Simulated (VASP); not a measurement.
Calculation: LDA (Ceperley-Alder, Perdew-Zunger), VASP's LDA PAW potentials (set 64) (plane waves; VASP 6.6.1).

A VASP calculation is set up with these files.

File POSCAR:
```
Mg3Sb2
1
    2.2513986616    -3.8995370227    -0.0000000000
    2.2513986616     3.8995370227    -0.0000000000
    0.0000000000     0.0000000000     7.1038691720
Mg Sb
3 2
Direct
  1.0000000000   1.0000000000   0.0000000000
  0.3333330000   0.6666670000   0.6326535928
  0.6666670000   0.3333330000   0.3673464072
  0.3333330000   0.6666670000   0.2241383316
  0.6666670000   0.3333330000   0.7758616684
```

INCAR:
```
ALGO = Normal
EDIFF = 1E-7
ENCUT = 520
ICHARG = 11
ISMEAR = 0
LASPH = .TRUE.
LCHARG = .FALSE.
LMAXMIX = 4
LORBIT = 11
LREAL = .FALSE.
LWAVE = .FALSE.
NELM = 100
PREC = Accurate
SIGMA = 0.05
SYSTEM = Mg3Sb2
```

KPOINTS:
```
k-points along high-symmetry lines
10
Line-mode
Reciprocal
  0.000000   0.000000   0.000000 ! GAMMA
  0.500000  -0.000000   0.000000 ! M

  0.500000  -0.000000   0.000000 ! M
  0.333333   0.333333   0.000000 ! K

  0.333333   0.333333   0.000000 ! K
  0.000000   0.000000   0.000000 ! GAMMA

  0.000000   0.000000   0.000000 ! GAMMA
  0.000000   0.000000   0.500000 ! A

  0.000000   0.000000   0.500000 ! A
  0.500000  -0.000000   0.500000 ! L

  0.500000  -0.000000   0.500000 ! L
  0.333333   0.333333   0.500000 ! H

  0.333333   0.333333   0.500000 ! H
  0.000000   0.000000   0.500000 ! A

  0.500000  -0.000000   0.500000 ! L
  0.500000  -0.000000   0.000000 ! M

  0.333333   0.333333   0.500000 ! H
  0.333333   0.333333   0.000000 ! K
```

POTCAR, in this order: Mg Sb (LDA.64 set). Program: vasp_std. Read from the step before: CHGCAR.

What VASP printed:

File OSZICAR:
```
       N       E                     dE             d eps       ncg     rms          rms(c)
DAV:   1     0.503510311176E+02    0.50351E+02   -0.52155E+03  2160   0.101E+03
DAV:   2    -0.114354366274E+02   -0.61786E+02   -0.57305E+02  2520   0.143E+02
DAV:   3    -0.159080774438E+02   -0.44726E+01   -0.41304E+01  2888   0.388E+01
DAV:   4    -0.160275619068E+02   -0.11948E+00   -0.11736E+00  2488   0.581E+00
DAV:   5    -0.160291421225E+02   -0.15802E-02   -0.15797E-02  2572   0.872E-01
DAV:   6    -0.160291808905E+02   -0.38768E-04   -0.38767E-04  2544   0.126E-01
DAV:   7    -0.160291822468E+02   -0.13563E-05   -0.13557E-05  2568   0.226E-02
DAV:   8    -0.160291823035E+02   -0.56669E-07   -0.57142E-07  2480   0.407E-03
   1 F= -.16029182E+02 E0= -.16029051E+02  d E =-.262613E-03
```

File OUTCAR:
```
 val. band max:        4.7809164722   @ k =   0.0000   0.0000   0.0000

 cond. band min:       4.9235276670   @ k =   0.3333   0.3333   0.0000



 k-point     1 :       0.0000    0.0000    0.0000
  band No.  band energies     occupation
      1      -5.8561      2.00000
      2      -4.4926      2.00000
      3      -0.4033      2.00000
      4       3.5816      2.00000
      5       3.5816      2.00000
      6       4.3260      2.00000
      7       4.3260      2.00000
      8       4.7809      1.95593
      9       5.9731      0.00000
     10       5.9854      0.00000
     11       7.7914      0.00000
     12       7.7914      0.00000

 k-point     2 :       0.0556    0.0000    0.0000
  band No.  band energies     occupation
      1      -5.8333      2.00000
      2      -4.4789      2.00000
      3      -0.3755      2.00000
      4       3.3272      2.00000
      5       3.5065      2.00000
      6       4.0793      2.00000
      7       4.3367      2.00000
      8       4.7501      1.99609
      9       6.1877      0.00000
     10       6.2497      0.00000
     11       7.6017      0.00000
     12       7.8396      0.00000

 k-point     3 :       0.1111    0.0000    0.0000
  band No.  band energies     occupation
      1      -5.7657      2.00000
      2      -4.4392      2.00000
      3      -0.2926      2.00000
      4       2.7667      2.00000
      5       3.3258      2.00000
      6       3.5721      2.00000
      7       4.3343      2.00000
      8       4.6519      2.00000
      9       6.5391      0.00000
     10       6.7117      0.00000
     11       7.4007      0.00000
     12       7.9790      0.00000

 k-point     4 :       0.1667    0.0000    0.0000
  band No.  band energies     occupation
      1      -5.6554      2.00000
      2      -4.3784      2.00000
      3      -0.1558      2.00000
      4       2.1286      2.00000
      5       3.0091      2.00000
      6       3.1061      2.00000
      7       4.2836      2.00000
...
```

The density is held fixed in this step, so its total energy and stress have no physical meaning. Unless said otherwise, spin-orbit coupling is left out, though it shifts the bands of the heavy elements here.

The compound is Mg3Sb2 in the a-la2o3 structure. It was relaxed first.
